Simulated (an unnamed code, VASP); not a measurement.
# Cross-check of SnH2 between VASP and the unnamed code, part 2 of 2

One calculation is typed for both programs; each brings its own data sets. How far apart do they land? The cell is generated by rule, not measured, and may not be a known phase. Of the first pair: The two relaxations start from unlike cells of this crystal (the structure described is the unnamed code's start), so only their ends are compared.

VASP 6.6.1 and the unnamed code.

So far: The structure; the unnamed code: relaxation of cell and atoms, PBE, pair 1; VASP: relaxation of cell and atoms, PBE, pair 1; Differences.

### Step 5. VASP: relaxation of cell and atoms, PBE, pair 2

Level of this step: PBE; plane waves and PAW (Sn_d, H); invented cell (VASP).

The relaxed volume is the usual yardstick between codes: in a stiff, nearly cubic crystal its relative difference is about their pressure difference at one cell divided by the bulk modulus. Its start cell is another than that of the pair before, and may be another structure of the material.

Input file INCAR:

```
SYSTEM = SnH2
PREC = Accurate
ENCUT = 500
EDIFF = 1E-07
NELM = 120
ISMEAR = 0
SIGMA = 0.1
LREAL = .FALSE.
ALGO = Normal
GGA = PE
NBANDS = 14
LORBIT = 11
LWAVE = .FALSE.
LCHARG = .FALSE.
ISIF = 3
IBRION = 2
NSW = 80
EDIFFG = -0.005
LASPH = .TRUE.
GGA_COMPAT = .FALSE.
NELMIN = 4
KPAR = 2
```

Input file POSCAR:

```
SnH2
1.0
    3.6652910000      0.0000000000      0.0000000000
   -1.8326460000      3.1742360000      0.0000000000
    0.0000000000      0.0000000000      3.1556290000
Sn H
1 2
Direct
    0.0000000000      0.0000000000      0.0000000000
    0.3333333333      0.6666666667      0.2100418015
    0.6666666667      0.3333333333      0.7899581985
```

Input file KPOINTS:

```
Automatic mesh
0
Gamma
9 9 10
0 0 0
```

PAW data sets: Sn_d and H (PBE family, release 64).

On the command line:

```console
$ mpirun -np 2 vasp_std
```

Numbers of over 12 decimals in the logs are rounded to 6 here.

Log:

```text
[... set-up lines as in an earlier step ...]
 entering main loop
       N       E                     dE             d eps       ncg     rms          rms(c)
DAV:   1     0.860206040349E+02    0.86021E+02   -0.77292E+03  2910   0.152E+03
DAV:   2    -0.285748067045E+01   -0.88878E+02   -0.84919E+02  2998   0.340E+02
DAV:   3    -0.941012975965E+01   -0.65526E+01   -0.65244E+01  3472   0.784E+01
DAV:   4    -0.955335207270E+01   -0.14322E+00   -0.14320E+00  3256   0.124E+01
[...]
DAV:  11    -0.917178948316E+01   -0.38443E-05   -0.96853E-06  3766   0.372E-02    0.668E-03
DAV:  12    -0.917178846014E+01    0.10230E-05   -0.15149E-06  3214   0.958E-03    0.161E-03
DAV:  13    -0.917178839503E+01    0.65113E-07   -0.18829E-07  3436   0.382E-03
   1 F= -.91717884E+01 E0= -.91710563E+01  d E =-.917179E+01
[... from here on, the cycles between the ionic steps are left out ...]
   2 F= -.91726657E+01 E0= -.91718618E+01  d E =-.877332E-03
   3 F= -.91735252E+01 E0= -.91724617E+01  d E =-.173682E-02
   4 F= -.91740623E+01 E0= -.91729574E+01  d E =-.537043E-03
   5 F= -.91741256E+01 E0= -.91730093E+01  d E =-.600375E-03
   6 F= -.91741261E+01 E0= -.91730088E+01  d E =-.600856E-03
   7 F= -.91741941E+01 E0= -.91730896E+01  d E =-.680621E-04
   8 F= -.91742904E+01 E0= -.91732257E+01  d E =-.164343E-03
   9 F= -.91743190E+01 E0= -.91732452E+01  d E =-.285658E-04
  10 F= -.91743191E+01 E0= -.91732460E+01  d E =-.287222E-04
[...]
reached required accuracy - stopping structural energy minimisation
```

Parts of OUTCAR (step 5):

```text
  Total        0.0032193      0.0032193      0.0124236     -0.0000000      0.0000000     -0.0000000
  in kB        0.1396416      0.1396417      0.5388821     -0.0000000      0.0000000     -0.0000000
  external PRESSURE =       0.2727218 kB  Pullay stress =       0.0000000 kB

 POSITION                                       TOTAL-FORCE (eV/Angst)
 -----------------------------------------------------------------------------------
      3.64524      0.00000     -0.00000        -0.000000     -0.000000      0.000000
     -0.00000      2.10458      0.68806         0.000000      0.000000      0.004535
      1.82262      1.05229      2.52176        -0.000000     -0.000000     -0.004535
 -----------------------------------------------------------------------------------
    total drift:                                0.000000     -0.000000     -0.000000

  FREE ENERGIE OF THE ION-ELECTRON SYSTEM (eV)
  ---------------------------------------------------
  free  energy   TOTEN  =        -9.1743191324 eV

  energy  without entropy=       -9.1721729307  energy(sigma->0) =       -9.17324603

[... 1 part as in an earlier step ...]

[... 3 further parts left out ...]
[key lines of the parts left out:]
E-fermi :   5.5277
```

### Step 6. The unnamed code: relaxation of cell and atoms, PBE, pair 2

The same cell, functional, mesh and smearing now go to the unnamed code.

The cell is taken from a series of runs on this material, whose earlier steps may have relaxed, scaled, displaced or heated it; both programs get it as it stands.

Input file input.yaml:

```yaml
crystal:
  lattice:
    - [3.6652914825, 0.0, 0.0]
    - [-1.8326457412, 3.1742355361, 0.0]
    - [0.0, 0.0, 3.1556293851]
  atoms:
    - { symbol: Sn, position: [0.0, 0.0, 0.0] }
    - { symbol: H, position: [0.3333333333, 0.6666666667, 0.2100418491] }
    - { symbol: H, position: [0.6666666667, 0.3333333333, 0.7899581509] }
kpoints:
  mp_grid: { grid: [9, 9, 10] }
hamiltonian:
  xc: pbe
  pseudopotentials: { kind: nc, accuracy: standard }
scf:
  occupations: { method: gaussian, width: 0.1 }
output:
  forces: true
  stress: true
  eigenvalues: true
basis:
  ecutwfc: 870.764
relax:
  adjacent_minimum: "off"
  f_tol: 0.003
  max_steps: 80
  cell: { stress_tol: 0.03 }
```

On the command line:

```console
$ dft run input.yaml --threads 4 --pin off --max-ram 8192MiB --backend cpu --events-out ev --progress --plain --runs-dir out
```

Log:

```text
[...]
Crystal: 3 atoms, lattice volume = 36.714 Å³
Basis set: ecut = 870.764 eV, 2181 PW (Γ), exchange–correlation on 72×72×64 points (8 copies of the dense FFT grid, shifted against one another)
Bands: 12, of which v1, the nominal top of the filled ones, is band 8 counted from 1 (7 counted from 0)
Symmetry: 12 space group operations
[...]
--- Relaxed structure (9 steps of the walk, 9 accepted, 4 SCFs on fresh bases) ---
[...]
cell:  # Å, volume = 37.0483 Å³
    - [3.645358, -2.8710581861265933e-11, 0]
    - [-1.822679, 3.156973, 0]
    - [0, 0, 3.219269]
  atoms:
    - { symbol: Sn, position: [0, 0, 0] }
    - { symbol: H, position: [0.333333, 0.666667, 0.214828] }
    - { symbol: H, position: [0.666667, 0.333333, 0.785172] }
[key lines of the parts left out:]
SCF converged after 4 iterations
Free energy (F): -2175.550079 eV
Fermi energy:    7.883160 eV
P = ⅓ Tr σ = 0.0067 GPa (0.067 kbar)
```

Run time: 18 s. Hardware: 4 threads of Arm Neoverse V2, shared host; peak memory 0.41 GiB.

### Step 7. Differences

The two programs side by side:

```
                                         quantity  unnamed  VASP  difference
                                      volume (Å³)   37.05  36.94     +0.30 %
edge a after relaxation, in the typed setting (Å)   3.645  3.645     +0.01 %
edge c after relaxation, in the typed setting (Å)   3.219  3.210     +0.30 %
```

### Step 8. The unnamed code: zone-centre phonons, PBE

Second derivatives magnify differences that forces hide, and they need a tight electronic threshold.

The cell is taken from a series of runs on this material, whose earlier steps may have relaxed, scaled, displaced or heated it; both programs get it as it stands.

Input file input.yaml:

```yaml
crystal:
  lattice:
    - [3.6315249798, 0.0, 0.0]
    - [-1.8157624899, 3.144992887, 0.0]
    - [0.0, 0.0, 3.2733026219]
  atoms:
    - { symbol: Sn, position: [0.0, 0.0, 0.0] }
    - { symbol: H, position: [0.3333333333, 0.6666666667, 0.2160475876] }
    - { symbol: H, position: [0.6666666667, 0.3333333333, 0.7839524124] }
kpoints:
  mp_grid: { grid: [9, 9, 8] }
hamiltonian:
  xc: pbe
  pseudopotentials: { kind: nc, accuracy: standard }
scf:
  occupations: { method: gaussian, width: 0.27211 }
output:
  eigenvalues: true
basis:
  ecutwfc: 870.764
phonons:
  method: dfpt
```

Log:

```text
[...]
Crystal: 3 atoms, lattice volume = 37.385 Å³
Basis set: ecut = 870.764 eV, 2145 PW (Γ), exchange–correlation on 72×72×64 points (8 copies of the dense FFT grid, shifted against one another)
Bands: 12, of which v1, the nominal top of the filled ones, is band 8 counted from 1 (7 counted from 0)
Symmetry: 12 space group operations
[...]
ASR residual: 7.785e-6 → 0.000e0 eV/Å²; symmetrization residual: 8.121e-7 eV/Å²
  ASR residual per site (eV/Å²): 6.75e-6 7.78e-6 7.78e-6
  Γ frequencies (cm⁻¹): -342.44 -342.44 0.00 0.00 0.00 460.60 786.30 799.37 799.37
  non-analytic LO–TO correction: not included (Born effective charges unavailable; polar crystals: no LO–TO splitting at Γ)
[key lines of the parts left out:]
SCF converged after 9 iterations
Free energy (F): -2175.543959 eV
Fermi energy:    7.760579 eV
```

Run time: 17 s. Hardware: 4 threads of Arm Neoverse V2, shared host; peak memory 0.91 GiB.

### Step 9. VASP: zone-centre phonons, PBE

The same cell, functional, mesh and smearing now go to VASP, with its own data sets.

Input file INCAR:

```
SYSTEM = SnH2
PREC = Accurate
ENCUT = 500
EDIFF = 1E-08
NELM = 120
ISMEAR = 0
SIGMA = 0.27211
LREAL = .FALSE.
ALGO = Normal
GGA = PE
NBANDS = 14
LORBIT = 11
LWAVE = .FALSE.
LCHARG = .FALSE.
ISIF = 2
IBRION = 8
LASPH = .TRUE.
GGA_COMPAT = .FALSE.
KPAR = 2
```

Input file POSCAR:

```
SnH2
1.0
    3.6315249798      0.0000000000      0.0000000000
   -1.8157624899      3.1449928870      0.0000000000
    0.0000000000      0.0000000000      3.2733026219
Sn H
1 2
Direct
    0.0000000000      0.0000000000      0.0000000000
    0.3333333333      0.6666666667      0.2160475876
    0.6666666667      0.3333333333      0.7839524124
```

Input file KPOINTS:

```
Automatic mesh
0
Gamma
9 9 8
0 0 0
```

On the command line:

```console
$ mpirun -np 2 vasp_std
```

Log:

```text
[... set-up lines as in an earlier step ...]
 entering main loop
       N       E                     dE             d eps       ncg     rms          rms(c)
DAV:   1     0.878424008799E+02    0.87842E+02   -0.78187E+03  2312   0.150E+03
DAV:   2    -0.266716420877E+01   -0.90510E+02   -0.86660E+02  2436   0.343E+02
DAV:   3    -0.939344262849E+01   -0.67263E+01   -0.66830E+01  2808   0.786E+01
DAV:   4    -0.954571300501E+01   -0.15227E+00   -0.15223E+00  2662   0.129E+01
[...]
DAV:  13    -0.916855671598E+01    0.84378E-08   -0.24552E-07  2898   0.411E-03    0.494E-04
DAV:  14    -0.916855666156E+01    0.54414E-07   -0.15283E-08  2616   0.144E-03    0.879E-05
DAV:  15    -0.916855666876E+01   -0.71941E-08   -0.99854E-10  1464   0.403E-04
   1 F= -.91685567E+01 E0= -.91584145E+01  d E =-.202844E-01
 Linear response reoptimize wavefunctions to high precision
DAV:   1    -0.916855667090E+01   -0.21448E-08   -0.20369E-10  1650   0.141E-04
DAV:   2    -0.916855667092E+01   -0.18645E-10   -0.46610E-11  1308   0.692E-05
 Linear response DOF=           4
 Linear response progress:
[...]
RMM:  10    -0.167241212003E-01   -0.13729E-07   -0.55784E-09 19591   0.151E-05    0.463E-06
RMM:  11    -0.167241195680E-01    0.16324E-08   -0.25708E-09 17661   0.577E-06    0.324E-07
 first order change of Fermi-energy  -0.52711E-05
 force on displaced ion       2 direction 1 :  -0.964  -0.000  -0.000
 Linear response progress:
  Degree of freedom:   4/  4
       N       E                     dE             d eps       ncg     rms          rms(c)
RMM:   1    -0.155366498887E-01   -0.15537E-01   -0.81414E-03  3927   0.552E-01
RMM:   2    -0.151654029244E-01    0.37125E-03   -0.24728E-04  3821   0.963E-02    0.585E-02
RMM:   3    -0.154990009861E-01   -0.33360E-03   -0.17517E-05  4200   0.279E-02    0.347E-02
RMM:   4    -0.161099344893E-01   -0.61093E-03   -0.22714E-05  4106   0.269E-02    0.263E-03
RMM:   5    -0.161410959330E-01   -0.31161E-04   -0.55889E-07  4144   0.638E-03    0.657E-04
RMM:   6    -0.161401926513E-01    0.90328E-06   -0.57945E-08  4412   0.166E-03    0.372E-04
RMM:   7    -0.161411069971E-01   -0.91435E-06   -0.12737E-08  4134   0.467E-04    0.121E-04
RMM:   8    -0.161411104360E-01   -0.34389E-08   -0.20727E-09  4393   0.170E-04    0.347E-05
 first order change of Fermi-energy   0.83803E-01
 force on displaced ion       2 direction 3 :  -0.000  -0.000  -1.533
 Linear response finished
```

Hardware: 2 MPI ranks of Intel Xeon Platinum 8375C at 2.90GHz (Ice Lake), shared host.

Parts of OUTCAR (step 9):

```text
  Total       -0.0574758     -0.0574758     -0.0513591      0.0000000      0.0000000      0.0000000
  in kB       -2.4632053     -2.4632053     -2.2010653      0.0000000      0.0000000      0.0000000
  external PRESSURE =      -2.3758253 kB  Pullay stress =       0.0000000 kB

 POSITION                                       TOTAL-FORCE (eV/Angst)
 -----------------------------------------------------------------------------------
      0.00000      0.00000      0.00000         0.000000      0.000000      0.000000
     -0.00000      2.09666      0.70719        -0.000000      0.000000     -0.003129
      1.81576      1.04833      2.56611         0.000000     -0.000000      0.003129
 -----------------------------------------------------------------------------------
    total drift:                               -0.000000     -0.000000      0.000000

[... 2 further parts left out ...]
```

### Step 10. Comparison

Compared:

| quantity | unnamed code | VASP | difference |
| --- | --- | --- | --- |
| optical mode 1 to 2 (imaginary, printed as negative) (cm⁻¹) | -342.4 | -348.6 | +6.1 |
| optical mode 3 (cm⁻¹) | 460.6 | 462.8 | -0.47 % |
| optical mode 4 (cm⁻¹) | 786.3 | 789.5 | -0.41 % |
| optical mode 5 to 6 (cm⁻¹) | 799.4 | 802.5 | -0.39 % |

Modes are paired by rising frequency, not by their patterns, so a pair may set unlike modes beside each other; they are those without the splitting of longitudinal modes.

### Step 11. Results

| Quantity | Value |
| --- | --- |
| difference in edge c after relaxation, in the typed setting (relaxation of cell and atoms, PBE, pair 1) | 0.21 % |
| difference in volume (relaxation of cell and atoms, PBE, pair 2) | 0.30 % |
| r.m.s. difference of the optical zone-centre modes, each program's sorted by frequency (zone-centre phonons, PBE) | 4.3 cm⁻¹ |

What this shows: The difference in volume is 0.30 % (relaxation of cell and atoms, PBE, pair 2), within the 1.2 % picked in this series as the mark of a large difference, as far as the stopping tolerances let one tell. Such differences can come from data sets, numerical settings and the points named under the comparisons, not from the functional's error against experiment.

[Lines on the potential files, build, host, timing and source positions are cut from VASP's logs without a mark.]

[Logs are printed without paths, hosts, clocks, repeated set-up lines and the standing remarks that a program may print on its own settings, such as how far it seeks lower states.]

[Hosts, paths, dates, database ids (printed as entryN), source tags and the programs' standing remarks are cut or masked in the printed files.]

[VASP runs that did not converge can be left out without a line of their own.]
